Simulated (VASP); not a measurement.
These are PBE GGA, VASP's PBE PAW potentials (set 64) (plane waves; VASP) values and carry that method's errors.

A VASP calculation is set up with these files.

INCAR:
```
ALGO = Normal
EDIFF = 1E-6
ENCUT = 400
GGA = PE
ISIF = 2
ISMEAR = 1
LASPH = T
LCHARG = F
LMAXMIX = 4
LREAL = F
LWAVE = F
NELM = 100
PREC = Accurate
SIGMA = 0.1
SYSTEM = Zr
```

### POSCAR
```
Zr
1
    1.6520830000    -2.7927280000     0.0000000000
    1.6520830000     2.7927280000     0.0000000000
    0.0000000000     0.0000000000     5.0252640000
Zr
2
Direct
  0.3333330000   0.6666670000   0.2500000000
  0.6756180000   0.3422840000   0.7500000000
```

KPOINTS:
```
Automatic mesh
0
Gamma
12 12 7
0 0 0
```

POTCAR, in this order: Zr_sv (PBE.64 set). Program: vasp_std.

The run wrote:

File OUTCAR:
```
 ion  position               nearest neighbor table
   1  0.333  0.667  0.250-   2 3.13   2 3.13   2 3.13   2 3.13   2 3.16   2 3.16
   2  0.676  0.342  0.750-   1 3.13   1 3.13   1 3.13   1 3.13   1 3.16   1 3.16
  LATTYP: Found a base centered orthorhombic cell.
 ALAT       =     3.3041660000
 B/A-ratio  =     1.6904283865
 C/A-ratio  =     1.5208872678
 Subroutine PRICEL returns:
 Original cell was already a primitive cell.
 Subroutine GETGRP returns: Found  4 space group operations
The static configuration has the point symmetry C_1 .
 The point group associated with its full space group is C_2h.
The dynamic configuration has the point symmetry C_1 .
 Subroutine INISYM returns: Found  4 space group operations
 Subroutine IBZKPT returns following result:
 Found    296 irreducible k-points:

 Following reciprocal coordinates:
            Coordinates               Weight
  0.000000  0.000000  0.000000      1.000000
  0.083333  0.000000  0.000000      2.000000
  0.000000  0.083333  0.000000      2.000000
  0.166667  0.000000  0.000000      2.000000
  0.000000  0.166667  0.000000      2.000000
  0.250000  0.000000  0.000000      2.000000
...
```

### OSZICAR
```
       N       E                     dE             d eps       ncg     rms          rms(c)
DAV:   1     0.184472883020E+03    0.18447E+03   -0.12036E+04  9504   0.123E+03
DAV:   2    -0.476690229297E+01   -0.18924E+03   -0.18770E+03 11968   0.374E+02
DAV:   3    -0.175294249308E+02   -0.12763E+02   -0.12669E+02 18120   0.695E+01
DAV:   4    -0.177239493149E+02   -0.19452E+00   -0.19440E+00 10296   0.998E+00
DAV:   5    -0.177289604443E+02   -0.50111E-02   -0.50111E-02 14824   0.110E+00    0.144E+01
DAV:   6    -0.171273495749E+02    0.60161E+00   -0.96678E-01  9880   0.866E+00    0.569E+00
DAV:   7    -0.170104594691E+02    0.11689E+00   -0.63515E-01 13744   0.610E+00    0.113E+00
DAV:   8    -0.170160998093E+02   -0.56403E-02   -0.39629E-02 12640   0.168E+00    0.301E-01
DAV:   9    -0.170163034791E+02   -0.20367E-03   -0.19440E-03 11720   0.463E-01    0.384E-02
DAV:  10    -0.170162548185E+02    0.48661E-04   -0.46825E-05 14272   0.452E-02    0.235E-02
DAV:  11    -0.170162539612E+02    0.85731E-06   -0.11178E-05 10648   0.415E-02    0.462E-03
DAV:  12    -0.170162539177E+02    0.43491E-07   -0.30411E-07  7680   0.439E-03
   1 F= -.17016254E+02 E0= -.17015873E+02  d E =-.114219E-02
```

File OUTCAR:
```
------------------------ aborting loop because EDIFF is reached ----------------------------------------
  FORCE on cell =-STRESS in cart. coord.  units (eV):
  Direction    XX          YY          ZZ          XY          YZ          ZX
  --------------------------------------------------------------------------------------
  Total       -0.3617009      0.2129858      0.9321593     -0.0491783      0.0000000      0.0000000
  in kB      -12.4971450      7.3588839     32.2070795     -1.6991619      0.0000000      0.0000000
  external PRESSURE =       9.0229395 kB  Pullay stress =       0.0000000 kB
  volume of cell :       46.37
      direct lattice vectors                 reciprocal lattice vectors
     1.652083000 -2.792728000  0.000000000     0.302648233 -0.179036412  0.000000000
     1.652083000  2.792728000  0.000000000     0.302648233  0.179036412  0.000000000
     0.000000000  0.000000000  5.025264000     0.000000000  0.000000000  0.198994520
 POSITION                                       TOTAL-FORCE (eV/Angst)
 -----------------------------------------------------------------------------------
      1.65208      0.93091      1.25632         0.029395      0.044008      0.000000
      1.68166     -0.93091      3.76895        -0.029395     -0.044008     -0.000000
 -----------------------------------------------------------------------------------
    total drift:                                0.000001      0.000000     -0.000000
  FREE ENERGIE OF THE ION-ELECTRON SYSTEM (eV)
  ---------------------------------------------------
  free  energy   TOTEN  =       -17.0162539177 eV

  energy  without entropy=      -17.0151117254  energy(sigma->0) =      -17.01587319
```
(Selected blocks of OUTCAR.)

The compound is Zr in the hcp structure. The cell was not relaxed at this level, atoms are displaced from their ideal sites.
